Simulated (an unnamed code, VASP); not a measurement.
# In2O in two plane-wave programs, part 2 of 2

Wanted: the spread between two codes on one cell, functional and k mesh. The cell is generated by rule, not measured, and may not be a known phase. The cell is taken from a series of runs on this material, whose earlier steps may have relaxed, scaled, displaced or heated it; both programs get it as it stands.

VASP 6.6.1 and the unnamed code.

So far: Starting point; the unnamed code: zone-centre phonons, PBEsol.

## (3) VASP: zone-centre phonons, PBEsol

Level of this step: PBEsol; plane waves and PAW (O, In_d); invented cell (VASP).

The same cell, functional, mesh and smearing now go to VASP, with its own data sets.

Lines of VASP's logs that name or quote its potential files are left out.

Contents of INCAR:

```
SYSTEM = In2O
PREC = Accurate
ENCUT = 600
EDIFF = 1E-08
NELM = 120
ISMEAR = 1
SIGMA = 0.2
LREAL = .FALSE.
ALGO = Normal
GGA = PS
NBANDS = 39
LORBIT = 11
LWAVE = .FALSE.
LCHARG = .FALSE.
ISIF = 2
IBRION = 8
LASPH = .TRUE.
GGA_COMPAT = .FALSE.
KPAR = 2
```

Contents of POSCAR:

```
In2O
1.0
    5.0239327562      0.0000000000      0.0000000000
    0.0000000000      5.0239327562      0.0000000000
    0.0000000000      0.0000000000      5.0239327562
O In
2 4
Direct
    0.0000000000      0.0000000000      0.0000000000
    0.5000000000      0.5000000000      0.5000000000
    0.2500000000      0.2500000000      0.2500000000
    0.7500000000      0.7500000000      0.2500000000
    0.7500000000      0.2500000000      0.7500000000
    0.2500000000      0.7500000000      0.7500000000
```

Contents of KPOINTS:

```
Automatic mesh
0
Gamma
8 8 8
0 0 0
```

Potentials, in the order of the species: O and In_d (PBE family, release 64).

Launch:

```console
mpirun -np 2 vasp_std
```

Numbers of over 12 decimals in the logs are rounded to 6 here.

Log:

```text
[banner, memory and clock lines left out]
running    2 mpi-ranks, on    1 nodes
 distrk:  each k-point on    1 cores,    2 groups
 distr:  one band on    1 cores,    1 groups

 POSCAR found type information on POSCAR O In
 POSCAR found :  2 types and       6 ions
|                                                                             |
|               ----> ADVICE to this user running VASP <----                  |
|                                                                             |
|     You enforced a specific xc type in the INCAR file but a different       |
|     [... a line on the potential file left out ...]
|     I HOPE YOU KNOW WHAT YOU ARE DOING!                                     |
|                                                                             |

 LDA part: xc-table for (Slater+PW92), standard interpolation
 POSCAR, INCAR and KPOINTS ok, starting setup
 FFT: planning ... GRIDC
 FFT: planning ... GRID_SOFT
 FFT: planning ... GRID
 WAVECAR not read
 entering main loop
       N       E                     dE             d eps       ncg     rms          rms(c)
DAV:   1     0.743487359987E+03    0.74349E+03   -0.32877E+04  2737   0.245E+03
DAV:   2     0.963589816989E+02   -0.64713E+03   -0.62549E+03  2737   0.586E+02
DAV:   3    -0.203736858332E+02   -0.11673E+03   -0.11045E+03  3373   0.233E+02
DAV:   4    -0.287821478744E+02   -0.84085E+01   -0.82775E+01  3252   0.648E+01
DAV:   5    -0.290285610273E+02   -0.24641E+00   -0.24623E+00  3275   0.108E+01    0.142E+01
DAV:   6    -0.245283476323E+02    0.45002E+01   -0.26026E+01  3936   0.412E+01    0.150E+01
DAV:   7    -0.242739774764E+02    0.25437E+00   -0.38835E+00  3278   0.117E+01    0.299E+00
DAV:   8    -0.242479926987E+02    0.25985E-01   -0.53154E-01  3403   0.373E+00    0.167E+00
DAV:   9    -0.242294627568E+02    0.18530E-01   -0.67993E-02  4199   0.252E+00    0.122E+00
DAV:  10    -0.242273031039E+02    0.21597E-02   -0.51825E-02  3887   0.192E+00    0.301E-01
DAV:  11    -0.242250322831E+02    0.22708E-02   -0.92017E-03  3959   0.752E-01    0.761E-02
DAV:  12    -0.242251981975E+02   -0.16591E-03   -0.17584E-03  3226   0.221E-01    0.792E-02
DAV:  13    -0.242251917091E+02    0.64884E-05   -0.14235E-04  4020   0.116E-01    0.414E-02
DAV:  14    -0.242251904057E+02    0.13034E-05   -0.39532E-05  3771   0.744E-02    0.145E-02
DAV:  15    -0.242251885612E+02    0.18445E-05   -0.10934E-05  4239   0.233E-02    0.372E-03
DAV:  16    -0.242251885777E+02   -0.16499E-07   -0.17215E-06  3581   0.848E-03    0.234E-03
DAV:  17    -0.242251885989E+02   -0.21183E-07   -0.18105E-07  3258   0.292E-03    0.898E-04
DAV:  18    -0.242251885312E+02    0.67742E-07   -0.13094E-07  2924   0.234E-03    0.132E-03
DAV:  19    -0.242251885407E+02   -0.95406E-08   -0.26658E-08  2419   0.128E-03
   1 F= -.24225189E+02 E0= -.24227820E+02  d E =0.789381E-02
 Linear response reoptimize wavefunctions to high precision
DAV:   1    -0.242251885502E+02   -0.95333E-08   -0.64270E-09  2190   0.437E-04
DAV:   2    -0.242251885504E+02   -0.17008E-09   -0.86406E-10  1603   0.234E-04
DAV:   3    -0.242251885505E+02   -0.43656E-10   -0.24556E-10  1610   0.108E-04
 Linear response DOF=           2
 Linear response progress:
  Degree of freedom:   1/  2
       N       E                     dE             d eps       ncg     rms          rms(c)
RMM:   1    -0.378685445154E+00   -0.37869E+00    0.47571E-01 18679   0.281E+00
RMM:   2    -0.368766721015E+00    0.99187E-02   -0.15525E-02 11257   0.688E-01    0.220E-01
RMM:   3    -0.369983210754E+00   -0.12165E-02   -0.33164E-03 14325   0.301E-01    0.923E-02
RMM:   4    -0.371167356760E+00   -0.11841E-02   -0.56592E-04 13556   0.112E-01    0.211E-02
RMM:   5    -0.371379033852E+00   -0.21168E-03   -0.92135E-05 15104   0.420E-02    0.151E-02
RMM:   6    -0.371346166222E+00    0.32868E-04   -0.10307E-05 14605   0.158E-02    0.770E-03
RMM:   7    -0.371347167190E+00   -0.10010E-05   -0.70057E-07 15109   0.685E-03    0.550E-03
RMM:   8    -0.371373203117E+00   -0.26036E-04   -0.48925E-07 13489   0.352E-03    0.428E-03
RMM:   9    -0.371369402387E+00    0.38007E-05    0.12711E-07 14814   0.157E-03    0.821E-04
RMM:  10    -0.371374542613E+00   -0.51402E-05    0.10918E-08 14750   0.702E-04    0.841E-04
RMM:  11    -0.371374462621E+00    0.79992E-07    0.38232E-08 14020   0.333E-04    0.441E-04
RMM:  12    -0.371374490267E+00   -0.27646E-07    0.10449E-08 15715   0.150E-04    0.151E-04
RMM:  13    -0.371374408157E+00    0.82110E-07    0.43939E-08 15601   0.858E-05    0.774E-05
RMM:  14    -0.371374376918E+00    0.31238E-07    0.50927E-08 14997   0.615E-05    0.266E-05
RMM:  15    -0.371374345334E+00    0.31584E-07    0.64055E-08 15006   0.528E-05    0.703E-06
RMM:  16    -0.371374321578E+00    0.23756E-07    0.93329E-08 15551   0.476E-05    0.712E-06
RMM:  17    -0.371374319057E+00    0.25218E-08    0.87508E-08 11886   0.454E-05    0.818E-07
 first order change of Fermi-energy  -0.18542E-03
 force on displaced ion       1 direction 1 :  -3.136   0.000   0.000
 Linear response progress:
  Degree of freedom:   2/  2
       N       E                     dE             d eps       ncg     rms          rms(c)
RMM:   1    -0.237796128141E+00   -0.23780E+00   -0.73898E-02 16430   0.385E+00
RMM:   2    -0.239999478665E+00   -0.22034E-02   -0.18207E-02 18752   0.840E-01    0.127E-01
RMM:   3    -0.239875507910E+00    0.12397E-03   -0.24900E-03 19664   0.283E-01    0.592E-02
RMM:   4    -0.239739426822E+00    0.13608E-03   -0.36059E-04 20344   0.112E-01    0.446E-02
RMM:   5    -0.239697219676E+00    0.42207E-04   -0.91075E-05 20909   0.490E-02    0.310E-02
RMM:   6    -0.239669310663E+00    0.27909E-04   -0.18004E-05 20841   0.216E-02    0.243E-03
RMM:   7    -0.239679972687E+00   -0.10662E-04   -0.80729E-06 21049   0.776E-03    0.201E-03
RMM:   8    -0.239687031845E+00   -0.70592E-05   -0.15367E-06 21463   0.322E-03    0.936E-04
RMM:   9    -0.239692214854E+00   -0.51830E-05   -0.23381E-06 21369   0.130E-03    0.239E-04
RMM:  10    -0.239691532864E+00    0.68199E-06   -0.11936E-06 21737   0.544E-04    0.152E-04
RMM:  11    -0.239691490315E+00    0.42549E-07   -0.41163E-07 21917   0.267E-04    0.644E-05
RMM:  12    -0.239691149499E+00    0.34082E-06   -0.24844E-07 21912   0.153E-04    0.255E-05
RMM:  13    -0.239691168260E+00   -0.18761E-07   -0.75329E-08 22141   0.101E-04    0.319E-05
RMM:  14    -0.239691167409E+00    0.85185E-09   -0.10013E-07 22314   0.726E-05    0.117E-05
RMM:  15    -0.239691183223E+00   -0.15814E-07   -0.10787E-08 22203   0.569E-05    0.598E-06
RMM:  16    -0.239691177139E+00    0.60838E-08   -0.20465E-08 18788   0.481E-05    0.356E-06
 first order change of Fermi-energy   0.41386E-04
 force on displaced ion       3 direction 1 :  -3.074  -5.033  -5.033
 Linear response finished
```

Parts of OUTCAR (step 3):

```text
ion  position               nearest neighbor table
   1  0.000  0.000  0.000-   3 2.18   4 2.18   5 2.18   6 2.18
   2  0.500  0.500  0.500-   3 2.18   4 2.18   5 2.18   6 2.18
   3  0.250  0.250  0.250-   1 2.18   2 2.18   4 3.55   5 3.55   6 3.55   5 3.55   6 3.55   4 3.55
                             6 3.55   6 3.55   4 3.55   5 3.55   5 3.55   4 3.55
   4  0.750  0.750  0.250-   1 2.18   2 2.18   3 3.55   5 3.55   6 3.55   5 3.55   6 3.55   3 3.55
                             5 3.55   5 3.55   3 3.55   6 3.55   6 3.55   3 3.55
   5  0.750  0.250  0.750-   1 2.18   2 2.18   3 3.55   4 3.55   6 3.55   3 3.55   4 3.55   4 3.55
                             6 3.55   4 3.55   3 3.55   6 3.55   3 3.55   6 3.55
   6  0.250  0.750  0.750-   1 2.18   2 2.18   3 3.55   4 3.55   5 3.55   3 3.55   4 3.55   3 3.55
                             5 3.55   3 3.55   4 3.55   5 3.55   4 3.55   5 3.55

  LATTYP: Found a simple cubic cell.
 ALAT       =     5.0239327562

 Subroutine GETGRP returns: Found 48 space group operations
 (whereof 24 operations were pure point group operations)

The static configuration has the point symmetry T_d .
 The point group associated with its full space group is O_h .

 Found     35 irreducible k-points:

   k-points           NKPTS =     35   k-points in BZ     NKDIM =     35   number of bands    NBANDS=     39

   dimension x,y,z NGX =    40 NGY =   40 NGZ =   40
   dimension x,y,z NGXF=    80 NGYF=   80 NGZF=   80

   ENCUT  =  600.0 eV  44.10 Ry    6.64 a.u.  10.03 10.03 10.03*2*pi/ulx,y,z

   NELECT =      64.0000    total number of electrons

 k-points in reciprocal lattice and weights: Automatic mesh
   0.00000000  0.00000000  0.00000000       0.002
   0.12500000  0.00000000  0.00000000       0.012
   0.25000000  0.00000000  0.00000000       0.012
   0.37500000  0.00000000  0.00000000       0.012
   0.50000000  0.00000000  0.00000000       0.006
   0.12500000  0.12500000  0.00000000       0.023
   0.25000000  0.12500000  0.00000000       0.047
   0.37500000  0.12500000  0.00000000       0.047
   0.50000000  0.12500000  0.00000000       0.023
[...]
0.50000000  0.50000000  0.37500000       0.012
   0.50000000  0.50000000  0.50000000       0.002

 average (electrostatic) potential at core
       1 -69.4601       2 -69.4601       3 -94.7260       4 -94.7260       5 -94.7260
       6 -94.7260

 Eigenvectors and eigenvalues of the dynamical matrix
 ----------------------------------------------------

   1 f  =    9.620003 THz    60.444259 2PiTHz  320.888747 cm-1    39.785116 meV
             X         Y         Z           dx          dy          dz
      0.000000  0.000000  0.000000    -0.072713    0.267431   -0.529364
      2.511966  2.511966  2.511966    -0.072713    0.267431   -0.529364
      1.255983  1.255983  1.255983     0.088883    0.122855    0.043275
      3.767950  3.767950  1.255983    -0.215293   -0.181322    0.155161
      3.767950  1.255983  3.767950     0.242550   -0.223103    0.196943
      1.255983  3.767950  3.767950    -0.061626    0.081073    0.001493

   2 f  =    9.620003 THz    60.444259 2PiTHz  320.888747 cm-1    39.785116 meV
             X         Y         Z           dx          dy          dz
      0.000000  0.000000  0.000000    -0.451086   -0.371198   -0.125566
      2.511966  2.511966  2.511966    -0.451086   -0.371198   -0.125566
      1.255983  1.255983  1.255983     0.227268    0.235247    0.259779
      3.767950  3.767950  1.255983     0.155117    0.163096   -0.212710
      3.767950  1.255983  3.767950     0.013976   -0.096101    0.046487
      1.255983  3.767950  3.767950    -0.058175   -0.023950    0.000582

   3 f  =    9.620003 THz    60.444259 2PiTHz  320.888747 cm-1    39.785116 meV
             X         Y         Z           dx          dy          dz
      0.000000  0.000000  0.000000     0.385055   -0.384351   -0.247062
      2.511966  2.511966  2.511966     0.385055   -0.384351   -0.247062
      1.255983  1.255983  1.255983     0.109237    0.032393    0.046104
      3.767950  3.767950  1.255983    -0.032727   -0.109571    0.046509
      3.767950  1.255983  3.767950    -0.111614    0.111684   -0.174746
      1.255983  3.767950  3.767950    -0.253578    0.253648    0.267360

   4 f  =    6.505712 THz    40.876593 2PiTHz  217.007186 cm-1    26.905450 meV
             X         Y         Z           dx          dy          dz
      0.000000  0.000000  0.000000    -0.000000    0.000000   -0.000000
      2.511966  2.511966  2.511966     0.000000    0.000000    0.000000
      1.255983  1.255983  1.255983     0.288675    0.288675    0.288675
      3.767950  3.767950  1.255983    -0.288675   -0.288675    0.288675
      3.767950  1.255983  3.767950    -0.288675    0.288675   -0.288675
      1.255983  3.767950  3.767950     0.288675   -0.288675   -0.288675

   5 f  =    5.568970 THz    34.990873 2PiTHz  185.760856 cm-1    23.031400 meV
             X         Y         Z           dx          dy          dz
      0.000000  0.000000  0.000000     0.703374    0.001355    0.072547
      2.511966  2.511966  2.511966    -0.703374   -0.001355   -0.072547
      1.255983  1.255983  1.255983     0.000000   -0.000000    0.000000
      3.767950  3.767950  1.255983     0.000000   -0.000000    0.000000
      3.767950  1.255983  3.767950     0.000000    0.000000   -0.000000
      1.255983  3.767950  3.767950     0.000000   -0.000000    0.000000

   6 f  =    5.568970 THz    34.990873 2PiTHz  185.760856 cm-1    23.031400 meV
             X         Y         Z           dx          dy          dz
      0.000000  0.000000  0.000000    -0.054941   -0.451856    0.541117
      2.511966  2.511966  2.511966     0.054941    0.451856   -0.541117
      1.255983  1.255983  1.255983     0.000000   -0.000000    0.000000
      3.767950  3.767950  1.255983    -0.000000   -0.000000   -0.000000
      3.767950  1.255983  3.767950    -0.000000   -0.000000   -0.000000
      1.255983  3.767950  3.767950    -0.000000   -0.000000    0.000000

   7 f  =    5.568970 THz    34.990873 2PiTHz  185.760856 cm-1    23.031400 meV
             X         Y         Z           dx          dy          dz
      0.000000  0.000000  0.000000    -0.047396    0.543897    0.449366
      2.511966  2.511966  2.511966     0.047396   -0.543897   -0.449366
      1.255983  1.255983  1.255983     0.000000    0.000000    0.000000
      3.767950  3.767950  1.255983    -0.000000    0.000000   -0.000000
      3.767950  1.255983  3.767950    -0.000000    0.000000   -0.000000
      1.255983  3.767950  3.767950     0.000000    0.000000   -0.000000

   8 f  =    0.019360 THz     0.121645 2PiTHz    0.645793 cm-1     0.080068 meV
             X         Y         Z           dx          dy          dz
      0.000000  0.000000  0.000000     0.067178    0.163887   -0.018236
      2.511966  2.511966  2.511966     0.067178    0.163887   -0.018236
      1.255983  1.255983  1.255983     0.180189    0.444568   -0.053313
      3.767950  3.767950  1.255983     0.179596    0.443975   -0.045802
      3.767950  1.255983  3.767950     0.185516    0.446159   -0.047986
      1.255983  3.767950  3.767950     0.184923    0.446751   -0.051129

   9 f  =    0.019360 THz     0.121645 2PiTHz    0.645793 cm-1     0.080068 meV
             X         Y         Z           dx          dy          dz
      0.000000  0.000000  0.000000     0.008063    0.016403    0.177116
      2.511966  2.511966  2.511966     0.008063    0.016403    0.177116
      1.255983  1.255983  1.255983     0.018767    0.041567    0.480917
      3.767950  3.767950  1.255983     0.024524    0.047324    0.481712
      3.767950  1.255983  3.767950     0.019300    0.047586    0.481450
      1.255983  3.767950  3.767950     0.025057    0.041829    0.481179

  10 f  =    0.019360 THz     0.121645 2PiTHz    0.645793 cm-1     0.080068 meV
             X         Y         Z           dx          dy          dz
      0.000000  0.000000  0.000000    -0.164701    0.067649    0.001233
      2.511966  2.511966  2.511966    -0.164701    0.067649    0.001233
      1.255983  1.255983  1.255983    -0.448695    0.186492    0.004928
      3.767950  3.767950  1.255983    -0.448655    0.186533    0.001773
      3.767950  1.255983  3.767950    -0.446497    0.181179    0.007126
      1.255983  3.767950  3.767950    -0.446457    0.181139   -0.000426

  11 f/i=    2.258216 THz    14.188791 2PiTHz   75.325983 cm-1     9.339227 meV
             X         Y         Z           dx          dy          dz
      0.000000  0.000000  0.000000    -0.000000   -0.000000    0.000000
      2.511966  2.511966  2.511966    -0.000000   -0.000000    0.000000
      1.255983  1.255983  1.255983    -0.351131    0.355927   -0.004797
      3.767950  3.767950  1.255983     0.351131   -0.355927   -0.004797
      3.767950  1.255983  3.767950     0.351131    0.355927    0.004797
      1.255983  3.767950  3.767950    -0.351131   -0.355927    0.004797

  12 f/i=    2.258216 THz    14.188791 2PiTHz   75.325983 cm-1     9.339227 meV
             X         Y         Z           dx          dy          dz
      0.000000  0.000000  0.000000     0.000000   -0.000000    0.000000
      2.511966  2.511966  2.511966     0.000000   -0.000000    0.000000
      1.255983  1.255983  1.255983    -0.208264   -0.199956    0.408220
      3.767950  3.767950  1.255983     0.208264    0.199956    0.408220
      3.767950  1.255983  3.767950     0.208264   -0.199956   -0.408220
      1.255983  3.767950  3.767950    -0.208264    0.199956   -0.408220

  13 f/i=    2.394799 THz    15.046964 2PiTHz   79.881885 cm-1     9.904087 meV
             X         Y         Z           dx          dy          dz
      0.000000  0.000000  0.000000     0.285583   -0.168049   -0.038273
      2.511966  2.511966  2.511966     0.285583   -0.168049   -0.038273
      1.255983  1.255983  1.255983    -0.240550    0.258205    0.115520
      3.767950  3.767950  1.255983    -0.169626    0.329130   -0.102285
      3.767950  1.255983  3.767950     0.070865   -0.200091    0.426936
      1.255983  3.767950  3.767950     0.141790   -0.271015   -0.413700
    [... 43 further lines ...]
      3.767950  1.255983  3.767950     0.427480    0.434901    0.007421
      1.255983  3.767950  3.767950    -0.184361   -0.176939   -0.007421

 ELASTIC MODULI CONTR FROM IONIC RELAXATION (kBar)
 Direction    XX          YY          ZZ          XY          YZ          ZX
 --------------------------------------------------------------------------------
 XX          -0.0000     -0.0000     -0.0000      0.0000     -0.0000      0.0000
 YY          -0.0000     -0.0000     -0.0000      0.0000      0.0000      0.0000
 ZZ          -0.0000     -0.0000     -0.0000     -0.0000      0.0000      0.0000
 XY           0.0000      0.0000     -0.0000    -91.5604      0.0000      0.0000
 YZ          -0.0000      0.0000      0.0000      0.0000    -91.5604      0.0000
 ZX           0.0000      0.0000      0.0000      0.0000      0.0000    -91.5604
 --------------------------------------------------------------------------------
```

## (4) Side by side

Known differences besides the potentials themselves: the cutoff is 420 eV in the unnamed code and 600 eV in VASP; the unnamed code makes its cores anew for this functional, VASP keeps those of its PBE data sets. Total energies have different zeros and are not compared.

Compared:

```csv
quantity,unnamed code,VASP,difference
"optical mode 1 to 3 (imaginary, printed as negative) (cm⁻¹)",-86.7,-85.3,-1.3
"optical mode 4 to 6 (imaginary, printed as negative) (cm⁻¹)",-80.7,-79.9,-0.8
"optical mode 7 to 8 (imaginary, printed as negative) (cm⁻¹)",-79.8,-75.3,-4.5
optical mode 9 to 11 (cm⁻¹),179.1,185.8,-3.60 %
optical mode 12 (cm⁻¹),215.1,217.0,-0.90 %
optical mode 13 to 15 (cm⁻¹),314.1,320.9,-2.13 %
```

Modes are paired by rising frequency, not by their patterns, so a pair may set unlike modes beside each other; they are those without the splitting of longitudinal modes.

## (5) What came out

| Item | Value |
| --- | --- |
| r.m.s. difference of the optical zone-centre modes, each program's sorted by frequency (zone-centre phonons, PBEsol) | 4.7 cm⁻¹ |
| difference in optical mode 9 to 11 (zone-centre phonons, PBEsol) | -3.6 % |

The r.m.s. difference of the optical zone-centre modes, each program's sorted by frequency is 4.7 cm⁻¹ (zone-centre phonons, PBEsol). Among the rows given in per cent, the largest difference of the zone-centre phonons, PBEsol pair is in optical mode 9 to 11, -3.6 %. How closely two codes agree says nothing of how well the functional describes the real material.

[Lines on the potential files, build, host, timing and source positions are cut from VASP's logs without a mark.]

[Logs are printed without paths, hosts, clocks, repeated set-up lines and the standing remarks that a program may print on its own settings, such as how far it seeks lower states.]

[Hosts, paths, dates, database ids (printed as entryN), source tags and the programs' standing remarks are cut or masked in the printed files.]

[VASP runs that did not converge can be left out without a line of their own.]
